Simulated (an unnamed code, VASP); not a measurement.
# GeSe: VASP beside the unnamed code

One calculation is typed for both programs; each brings its own data sets. How far apart do they land? Of the first pair: The structure shown is the start of the unnamed-code relaxation below; VASP solves that cell, so the two are compared at the walk's first step.

Calculated with the unnamed code; plane waves, with VASP 6.6.1 beside it; PBE with D3(BJ).

### 1. Set-up

The cell holds 4 atoms: 2 Ge and 2 Se. Its edges and angles: a = 4.390 Å, b = 3.830 Å, c = 32.800 Å, α = 90.0°, β = 90.0°, γ = 90.0°. Vacuum lies along c.

Coordinates:

```cif
data_structure
_symmetry_space_group_name_H-M 'P 1'
_symmetry_Int_Tables_number 1
_cell_length_a 4.3900
_cell_length_b 3.8300
_cell_length_c 32.8000
_cell_angle_alpha 90.000
_cell_angle_beta 90.000
_cell_angle_gamma 90.000
_cell_volume 551.49
loop_
_atom_site_label
_atom_site_type_symbol
_atom_site_fract_x
_atom_site_fract_y
_atom_site_fract_z
_atom_site_occupancy
Ge1 Ge 0.11000 0.25000 0.45741 1
Ge2 Ge 0.61000 0.75000 0.54259 1
Se3 Se 0.49800 0.75000 0.46599 1
Se4 Se 0.99800 0.25000 0.53401 1
```

### 2. The unnamed code: relaxation, PBE with D3(BJ)

The unnamed code runs on its default PAW (the set named soft_2) files.

The two programs are compared at the cell with which this relaxation starts, whose forces are those of its first step.

Contents of input.yaml:

```yaml
crystal:
  lattice:
    - [4.39, 0.0, 0.0]
    - [0.0, 3.83, 0.0]
    - [0.0, 0.0, 32.8]
  atoms:
    - { symbol: Ge, position: [0.11, 0.25, 0.4574064024] }
    - { symbol: Ge, position: [0.61, 0.75, 0.5425935976] }
    - { symbol: Se, position: [0.498, 0.75, 0.4659911585] }
    - { symbol: Se, position: [0.998, 0.25, 0.5340088415] }
  periodic: [true, true, false]
kpoints:
  mp_grid: { grid: [6, 6, 1] }
hamiltonian:
  xc: pbe
  dispersion: d3bj
scf:
  occupations: { method: fermi_dirac, width: 0.02 }
relax:
  f_tol: 0.01
  max_steps: 100
  cell: {}
```

The run is started by

```sh
dft run input.yaml --threads 3 --pin off --max-ram 92160MiB --backend cuda --events-out ev --progress --plain --runs-dir out --devices 1 --max-vram 13GiB
```

Numbers of over 12 decimals in the logs are rounded to 6 here.

Log:

```text
GPUs: using 1 of 1 available (devices: 1).
Engine: dft, x86_64-unknown-linux-gnu
Pseudopotentials: kind: paw
Pseudopotential: Ge, paw, valence charge 14, recommended cutoff 420 eV (normal), Ge.paw
Pseudopotential: Se, paw, valence charge 16, recommended cutoff 420 eV (normal), Se.paw
Functional definition: PBE
  parameter kappa = 0.804
  parameter beta = 0.066725
  exchange = pbe_x(kappa = kappa, mu = beta*pi^2/3)
  correlation = pbe_c(beta = beta)
device memory: the entry about to start is reckoned to put 4.6 GiB on a device that reports 22.1 GiB free (of which the cap on the GPU budget leaves the run 13.0 GiB)
GPU FFT provider: cuFFT
GPU libraries: cuBLAS 13.8.2, cuFFT 12.4.0, cuSOLVER 12.3.4
Crystal: 4 atoms, lattice volume = 551.489 Å³
Basis set: ecut = 420 eV, 10819 PW (Γ), exchange–correlation on 60×54×450 points (8 copies of the dense FFT grid, shifted against one another)
Bands: 36, of which v1, the nominal top of the filled ones, is band 30 counted from 1 (29 counted from 0)
Symmetry: 4 space group operations
Space group: Pmn21 (ITA 31), of the structure as read, at distance tolerance 8.2e-5 Å
k-points: 16 of 36 (time reversal used)
Non-local potential: Ge, projectors of the file, l = 0: 2, l = 1: 2, l = 2: 3, l = 3: 1
Non-local potential: Se, projectors of the file, l = 0: 2, l = 1: 2, l = 2: 3, l = 3: 1
PAW form: soft (Blöchl's): semilocal exchange-correlation on the pseudo side does not see the compensation charge
PAW one-centre angular grid: Ge, 590 points (default); XC on 64 Gauss nodes
PAW one-centre angular grid: Se, 590 points (default); XC on 64 Gauss nodes
Initial density: superposition of atomic densities (neutral atoms: chi_scale 0, normalization atom), corrected by the library's trained network
Initial wavefunctions: pseudopotential atomic-orbital guess
GPU buffer pool allocated for 182250 grid points (all kernels)
GPU transforms: local potential and band sums: pruned to the plane-wave sphere, on 30×25×225
Functional: x = pbe(κ = 0.804, μ = 0.219515), c = pbe(β = 0.066725)
SCF iter   1: F=—  HF=-19529.802015 eV  |F-HF|=—  |Δ(HF+E_count)|=         —  Δρ=8.60e-4  dr2=6.69e-3  ethr=1.77e-3  ⟨swp⟩=10.9  Hψ=2910  notcnv=0
preconditioner: auto → Resta (q_TF=auto, 1.885 Å⁻¹)  ε∞=1.6  [insulator: Δε(μ)=1.188 eV  Ē_g=8.930 eV  σ=0.020 eV  W_gap=1.00  n_scr=62 (ndim 8)  ℏωp=7.1 eV  f_vac=0.795  D(μ)=0.00/eV (n_scr^D=0)  ε∞_Penn≈1.6  vacuum switching on, ρ_ref=5.8e-3 e/Å³]
SCF iter   2: F=—  HF=-19529.798465 eV  |F-HF|=—  |Δ(HF+E_count)|=   3.55e-3  Δρ=3.91e-4  dr2=1.26e-3  ethr=1.12e-5  ⟨swp⟩=3.4  Hψ=1300  notcnv=0  defer=29
SCF iter   3: F=—  HF=-19529.798910 eV  |F-HF|=—  |Δ(HF+E_count)|=   4.46e-4  Δρ=1.50e-4  dr2=2.12e-4  ethr=2.11e-6  ⟨swp⟩=3.4  Hψ=1058  notcnv=0  defer=29
SCF iter   4: F=—  HF=-19529.798939 eV  |F-HF|=—  |Δ(HF+E_count)|=   2.84e-5  Δρ=5.53e-5  dr2=3.35e-5  ethr=3.53e-7  ⟨swp⟩=2.4  Hψ=893  notcnv=0  defer=29
SCF iter   5: F=—  HF=-19529.798956 eV  |F-HF|=—  |Δ(HF+E_count)|=   1.70e-5  Δρ=1.65e-5  dr2=1.68e-6  ethr=5.58e-8  ⟨swp⟩=3.1  Hψ=1136  notcnv=0  defer=29
SCF iter   6: F=—  HF=-19529.798958 eV  |F-HF|=—  |Δ(HF+E_count)|=   2.18e-6  Δρ=6.04e-6  dr2=1.94e-7  ethr=2.80e-9  ⟨swp⟩=4.0  Hψ=1302  notcnv=0  defer=29
SCF iter   7: F=-19529.798959 eV  HF=-19529.798959 eV  |F-HF|=2.63e-8  |Δ(HF+E_count)|=   5.39e-7  Δρ=1.22e-6  dr2=8.04e-9  ethr=1.67e-10  ⟨swp⟩=6.0  Hψ=2244  notcnv=0
SCF 1 converged in 7 iterations: F = -19529.798959 eV  dr2 = 8.04e-9
  greatest PAW one-centre occupation: 1.000 electrons in one spin orbital (limit 2), on the Se atom at site 2 (counted from 0), in its partial waves of l = 2
relax step   1: F+E_penalty+E_count = -19529.79895860 eV  Δ(F+E_penalty+E_count) = +0.000e0 eV  max|allowed force component| = 1.679e-1 eV/Å  Δτ_max = 0.0000 Å  P = +0.671 N/m  Ω = 551.489 Å³  fix = [c, alpha, beta]  reactions: c +0.000 N/m  (7 SCF iters, dr2 threshold 1.00e-7 eV, accepted)
[...]
relax step   7: F+E_penalty+E_count = -19529.87328507 eV  Δ(F+E_penalty+E_count) = -2.052e-3 eV  max|allowed force component| = 8.484e-2 eV/Å  Δτ_max = 0.0203 Å  P = +0.068 N/m  Ω = 551.934 Å³  energy of the carried Pulay correction = -8.959e-6 eV  fix = [c, alpha, beta]  reactions: c +0.000 N/m  (9 SCF iters, accepted)
[...]
relax step   8: F+E_penalty+E_count = -19529.87486821 eV  Δ(F+E_penalty+E_count) = -1.583e-3 eV  max|allowed force component| = 3.906e-3 eV/Å  Δτ_max = 0.0099 Å  P = -0.008 N/m  Ω = 551.038 Å³  energy of the carried Pulay correction = +9.106e-6 eV  fix = [c, alpha, beta]  reactions: c -0.000 N/m  (5 SCF iters, dr2 threshold 4.00e-7 eV, accepted)
[...]
relax step   9: F+E_penalty+E_count = -19529.87485951 eV  Δ(F+E_penalty+E_count) = +8.705e-6 eV  max|allowed force component| = 3.938e-3 eV/Å  Δτ_max = 0.0000 Å  P = -0.007 N/m  Ω = 551.038 Å³  fix = [c, alpha, beta]  reactions: c -0.000 N/m  stress off target by 2.45e-2 N/m on what of the cell is left free  SCF on the basis re-selected at this cell (its energy is not comparable with the rows above)  (7 SCF iters)
basis re-selected at this cell: Δ(F+E_penalty+E_count) = +8.705e-6 eV, ΔP = +0.001 N/m vs the last step (what re-selecting the basis moved, of the pressure what is left beyond the Pulay correction that the steps carried, after the strain that the cell walked since its last selection, with what the two solves' SCF thresholds leave and, on support functions, any second-order correction that the steps lacked; it is no m [...]
SCF converged after 7 iterations
Free energy (F): -19529.874860 eV
Harris-Foulkes:  -19529.874860 eV  (|F-HF|=4.57e-9)
Internal energy: -19529.874860 eV  (E = F + TS)
E sigma→0 (E₀):  -19529.874860 eV
Fermi energy:    -3.892019 eV
--- Per-component energies (eV) ---
  E_band       = -1825.380011
  E_kinetic    = 454.165293
  E_local      = -138656.737038  (includes V_loc(G=0)·N_el)
  E_nonlocal   = -363.391269
  E_hartree    = 68616.322629
  E_xc         = -358.165233
  E_vxc        = -323.082996  (∫ρ·V_xc dr)
  E_paw        = -7851.996262  (= ΣΔE_a)
  E_vpaw       = -168.978037  (= ΣTr[D̂ρ^β])
  E_aug_tail   = -0.000623  (compensation charges beyond the density's cutoff)
  E_ewald      = 58630.869242
  E_disp       = -0.941597  (pairwise vdW)
  E_smearing   = -0.000000  (= −TS)
  E_closure    = -0.000000  (closes the sum)
  Σ components = -19529.874860   (vs F -19529.874860, Δ=0.00e0)
--- Forces (eV/Å), atoms counted from 1 ---
  atom   1  Ge     0.00126732    -0.00000000    -0.00279878
  atom   2  Ge     0.00126732    -0.00000000     0.00279878
  atom   3  Se    -0.00126742     0.00000000    -0.00393794
  atom   4  Se    -0.00126742     0.00000000     0.00393794
  max |Σ_I F_I| component: 2.07e-7 eV/Å
--- 2D stress c σ (N/m, compression-positive) ---
       -0.024535      -0.000000       0.000000
       -0.000000       0.010618       0.000000
        0.000000       0.000000      -0.000000
  P = ½ c Tr σ = -0.0070 N/m
--- Band table (eV; the first three rows and the last of 16) ---
  k-point 0: bands = [... 26 lower, -7.7656, -6.4037, -6.3702, -5.2770, -2.9373, -1.7081 (-1.7081°), -1.0135 (-1.0135°), -0.4371 (-0.4384°), ... 2 higher]
  k-point 1: bands = [... 26 lower, -7.5510, -6.5091, -5.8134, -5.3674, -2.8895, -1.6764 (-1.6764°), -1.2302 (-1.2302°), -1.0768 (-1.0768°), ... 2 higher]
  k-point 2: bands = [... 26 lower, -7.0670, -6.3814, -5.6736, -5.1251, -3.1138, -2.5633, -2.4904, -1.7422, ... 2 higher]
  k-point 15: bands = [... 26 lower, -8.2593, -8.2593, -6.3681, -6.3681, -1.3412, -1.3412, 0.5694, 0.5694, ... 2 higher]
  ° read free of the cell's end (the report's vacuum.weakly_bound_levels)
--- Relaxed structure (8 steps of the walk, 6 accepted, 1 SCFs on fresh bases) ---
  F+E_penalty+E_count = -19529.87485951 eV   max|allowed force component| = 3.938e-3 eV/Å   (the final SCF, on the basis selected at the relaxed cell)
  cell:  # Å, volume = 551.0381 Å³
    - [4.248454, -7.913126175582836e-18, 0]
    - [-6.903706891226028e-18, 3.954366, 0]
    - [0, 0, 32.8]
  atoms:
    - { symbol: Ge, position: [0.095898, 0.250000, 0.463052] }
    - { symbol: Ge, position: [0.595898, 0.750000, 0.536948] }
    - { symbol: Se, position: [0.512102, 0.750000, 0.460408] }
    - { symbol: Se, position: [1.012102, 0.250000, 0.539592] }
```

Run time: 50 s. Hardware: 1 × NVIDIA H100 80GB HBM3 (shared by up to 6 runs) with 3 threads of AMD EPYC 7R13 (Zen 3), shared host; peak memory 1.1 GiB.

The column dr2 measures how far the density is from self-consistency, as an energy; F and HF (Harris–Foulkes) agree once it is small.

### 3. VASP: single point, PBE with D3(BJ), start cell, pair 1

The same cell, functional, mesh and smearing now go to VASP, with its own data sets.

Lines of VASP's logs that name or quote its potential files are left out.

Contents of INCAR:

```
SYSTEM = GeSe
PREC = Accurate
ENCUT = 410
EDIFF = 1E-06
NELM = 120
ISMEAR = -1
SIGMA = 0.02
LREAL = .FALSE.
ALGO = Normal
GGA = PE
IVDW = 12
NBANDS = 26
LORBIT = 11
LWAVE = .FALSE.
LCHARG = .FALSE.
ISIF = 2
LDIPOL = .TRUE.
IDIPOL = 3
DIPOL = 0.5 0.5 0.5
LVHAR = .TRUE.
LASPH = .TRUE.
GGA_COMPAT = .FALSE.
EFERMI = MIDGAP
NELMDL = -8
KPAR = 2
```

Contents of POSCAR:

```
GeSe
1.0
    4.3900000000      0.0000000000      0.0000000000
    0.0000000000      3.8300000000      0.0000000000
    0.0000000000      0.0000000000     32.8000000000
Ge Se
2 2
Direct
    0.1100000000      0.2500000000      0.4574064024
    0.6100000000      0.7500000000      0.5425935976
    0.4980000000      0.7500000000      0.4659911585
    0.9980000000      0.2500000000      0.5340088415
```

Contents of KPOINTS:

```
Automatic mesh
0
Gamma
6 6 1
0 0 0
```

The projector-augmented-wave data sets are Ge_d and Se (PBE family, release 64).

The run is started by

```sh
mpirun -np 2 vasp_std
```

Log:

```text
[banner, memory and clock lines left out]
running    2 mpi-ranks, on    1 nodes
 distrk:  each k-point on    1 cores,    2 groups
 distr:  one band on    1 cores,    1 groups

 POSCAR found type information on POSCAR GeSe
 POSCAR found :  2 types and       4 ions
 LDA part: xc-table for (Slater+PW92), standard interpolation
 POSCAR, INCAR and KPOINTS ok, starting setup
 FFT: planning ... GRIDC
 FFT: planning ... GRID_SOFT
 FFT: planning ... GRID
 WAVECAR not read
 entering main loop
       N       E                     dE             d eps       ncg     rms          rms(c)
DAV:   1     0.261187882074E+03    0.26119E+03   -0.16186E+04   976   0.122E+03
DAV:   2     0.217239220467E+02   -0.23946E+03   -0.23503E+03  1146   0.251E+02
DAV:   3    -0.158103329943E+02   -0.37534E+02   -0.37439E+02  1250   0.117E+02
DAV:   4    -0.169816398585E+02   -0.11713E+01   -0.11683E+01  1020   0.270E+01
DAV:   5    -0.170252255395E+02   -0.43586E-01   -0.43521E-01  1262   0.505E+00
DAV:   6    -0.170262301702E+02   -0.10046E-02   -0.10042E-02  1198   0.638E-01
DAV:   7    -0.170262801016E+02   -0.49931E-04   -0.49925E-04  1268   0.119E-01
DAV:   8    -0.170262807725E+02   -0.67088E-06   -0.67085E-06  1054   0.147E-02    0.478E+00
DAV:   9    -0.167879918005E+02    0.23829E+00   -0.63949E-01  1134   0.406E+00    0.299E+00
DAV:  10    -0.167629991333E+02    0.24993E-01   -0.18019E-01  1110   0.198E+00    0.730E-01
DAV:  11    -0.167552414422E+02    0.77577E-02   -0.26259E-02  1070   0.111E+00    0.160E-01
DAV:  12    -0.167529407380E+02    0.23007E-02   -0.40076E-03  1032   0.511E-01    0.740E-02
DAV:  13    -0.167522075831E+02    0.73315E-03   -0.58110E-04  1160   0.114E-01    0.454E-02
DAV:  14    -0.167513234270E+02    0.88416E-03   -0.95678E-04  1028   0.998E-02    0.248E-02
[...]
DAV:  18    -0.167524025416E+02   -0.23950E-03   -0.98075E-06   850   0.111E-02    0.269E-03
DAV:  19    -0.167525490949E+02   -0.14655E-03   -0.49367E-06   822   0.896E-03    0.161E-03
DAV:  20    -0.167525892462E+02   -0.40151E-04   -0.10637E-06   804   0.390E-03    0.855E-04
DAV:  21    -0.167526249166E+02   -0.35670E-04   -0.16341E-06   708   0.342E-03    0.346E-04
DAV:  22    -0.167526279426E+02   -0.30260E-05   -0.39115E-08   748   0.126E-03    0.239E-04
DAV:  23    -0.167526339026E+02   -0.59600E-05   -0.20497E-07   660   0.132E-03    0.837E-05
DAV:  24    -0.167526352620E+02   -0.13594E-05   -0.39386E-08   704   0.759E-04    0.715E-05
DAV:  25    -0.167526358229E+02   -0.56088E-06   -0.86041E-09   602   0.493E-04
   1 F= -.17703123E+02 E0= -.17703123E+02  d E =-.242304E-13
```

OUTCAR, selected parts (step 3):

```text
ion  position               nearest neighbor table
   1  0.110  0.250  0.457-   4 2.56   3 2.58   3 2.58
   2  0.610  0.750  0.543-   3 2.56   4 2.58   4 2.58
   3  0.498  0.750  0.466-   2 2.56   1 2.58   1 2.58
   4  0.998  0.250  0.534-   1 2.56   2 2.58   2 2.58

  LATTYP: Found a simple orthorhombic cell.
 ALAT       =     3.8300000000
 B/A-ratio  =     1.1462140992
 C/A-ratio  =     8.5639686684

 Subroutine GETGRP returns: Found  4 space group operations
 (whereof  1 operations were pure point group operations)

The static configuration has the point symmetry C_1 .
 The point group associated with its full space group is C_2v.

 Found     16 irreducible k-points:

   k-points           NKPTS =     16   k-points in BZ     NKDIM =     16   number of bands    NBANDS=     26

   dimension x,y,z NGX =    30 NGY =   28 NGZ =  224
   dimension x,y,z NGXF=    60 NGYF=   56 NGZF=  448

   ENCUT  =  410.0 eV  30.13 Ry    5.49 a.u.   7.25  6.32 54.15*2*pi/ulx,y,z

   NELECT =      40.0000    total number of electrons

 k-points in reciprocal lattice and weights: Automatic mesh
   0.00000000  0.00000000  0.00000000       0.028
   0.16666667  0.00000000  0.00000000       0.056
   0.33333333  0.00000000  0.00000000       0.056
   0.50000000  0.00000000  0.00000000       0.028
   0.00000000  0.16666667  0.00000000       0.056
   0.16666667  0.16666667  0.00000000       0.111
   0.33333333  0.16666667  0.00000000       0.111
   0.50000000  0.16666667  0.00000000       0.056
   0.00000000  0.33333333  0.00000000       0.056
[...]
0.33333333  0.50000000  0.00000000       0.056
   0.50000000  0.50000000  0.00000000       0.028

 dipolmoment           0.000000      0.000000      0.000000 electrons x Angstroem

 average (electrostatic) potential at core
       1 -82.1784       2 -82.1784       3 -61.2522       4 -61.2522

 E-fermi :  -2.5436

 k-point     1 :       0.0000    0.0000    0.0000
  band No.  band energies     occupation
    ...
     16      -6.5645      2.00000
     17      -6.0682      2.00000
     18      -4.7728      2.00000
     19      -4.6254      2.00000
     20      -3.1181      2.00000
     21      -1.9691      0.00000
     22      -0.3818      0.00000
     23       0.1502      0.00000
     24       0.8792      0.00000
     25       1.0328      0.00000
    ...

 k-point     2 :       0.1667    0.0000    0.0000
  band No.  band energies     occupation
    ...
     16      -6.0842      2.00000
     17      -5.9161      2.00000
     18      -4.5966      2.00000
     19      -4.1681      2.00000
     20      -3.5606      2.00000
     21      -1.6531      0.00000
     22      -0.4494      0.00000
     23      -0.1856      0.00000
     24       0.5067      0.00000
     25       1.0592      0.00000
    ...

 k-point     3 :       0.3333    0.0000    0.0000
  band No.  band energies     occupation
    ...
     16      -5.5015      2.00000
     17      -5.2410      2.00000
     18      -4.6404      2.00000
     19      -4.2483      2.00000
     20      -3.1666      2.00000
     21      -1.5295      0.00000
     22      -0.9977      0.00000
     23      -0.2433      0.00000
     24      -0.1656      0.00000
     25       0.7674      0.00000
    ...

 Edisp (eV)   -0.95049

  Total       0.54720     0.72387    -0.38848     0.00000     0.00000     0.00000
  in kB       1.58973     2.10298    -1.12860     0.00000     0.00000     0.00000
  external pressure =        0.85 kB  Pullay stress =        0.00 kB

  energy-cutoff  :      410.00
  volume of cell :      551.49
      direct lattice vectors                 reciprocal lattice vectors
     4.390000000  0.000000000  0.000000000     0.227790433  0.000000000  0.000000000
     0.000000000  3.830000000  0.000000000     0.000000000  0.261096606  0.000000000
     0.000000000  0.000000000 32.800000000     0.000000000  0.000000000  0.030487805

 POSITION                                       TOTAL-FORCE (eV/Angst)
 -----------------------------------------------------------------------------------
      0.48290      0.95750     15.00293        -0.147800     -0.000000      0.150359
      2.67790      2.87250     17.79707        -0.147800      0.000000     -0.150359
      2.18622      2.87250     15.28451         0.147800      0.000000     -0.069800
      4.38122      0.95750     17.51549         0.147800      0.000000      0.069800
 -----------------------------------------------------------------------------------
    total drift:                                0.000038      0.000000     -0.000026

  FREE ENERGIE OF THE ION-ELECTRON SYSTEM (eV)
  ---------------------------------------------------
  free  energy   TOTEN  =       -17.7031231569 eV

  energy  without entropy=      -17.7031231569  energy(sigma->0) =      -17.70312316

 vacuum level on the upper side and lower side of the slab         1.467         1.467

 total charge
# of ion       s       p       d       tot
------------------------------------------
    1        1.317   0.810  10.019  12.146
    2        1.317   0.810  10.019  12.146
    3        1.472   2.325   0.033   3.829
    4        1.472   2.325   0.033   3.829
--------------------------------------------------
tot          5.577   6.270  20.103  31.950

[... 3 further parts left out ...]
```

### 4. Comparison

Known differences besides the potentials themselves: the unnamed code cuts the interaction across the vacuum, VASP repeats the sheet with a dipole correction (LDIPOL); the data sets hold 60 valence electrons in the unnamed code (on its default PAW (the set named soft_2) files) and 40 in VASP; the cutoff is 420 eV in the unnamed code and 410 eV in VASP. Total energies have different zeros and are not compared.

Forces (eV/Å; atoms numbered as in POSCAR):

```csv
atom,"unnamed code x, y, z","VASP x, y, z"
Ge1,"-0.135, 0.000, 0.168","-0.148, 0.000, 0.150"
Ge2,"-0.135, 0.000, -0.168","-0.148, 0.000, -0.150"
Se3,"0.135, 0.000, -0.059","0.148, 0.000, -0.070"
Se4,"0.135, 0.000, 0.059","0.148, 0.000, 0.070"
```

The forces differ by 11 meV/Å r.m.s., which is 10.3 % of the r.m.s. force of 0.109 eV/Å (both taken over all components). Where the cell holds vacuum, a pressure given here is an average over it and none of the material.

### 5. The unnamed code: relaxation, PBE with D3(BJ)

This run makes the geometry at which the two programs are then compared.

The structure compared here is the end of the unnamed-code relaxation.

This is the run of step 2 again, met here at its other cell.

[end of part 1 of 2]

[Lines on the potential files, build, host, timing and source positions are cut from VASP's logs without a mark.]

[Logs are printed without paths, hosts, clocks, repeated set-up lines and the standing remarks that a program may print on its own settings, such as how far it seeks lower states.]

[Hosts, paths, dates, database ids (printed as entryN), source tags and the programs' standing remarks are cut or masked in the printed files.]

[VASP runs that did not converge can be left out without a line of their own.]
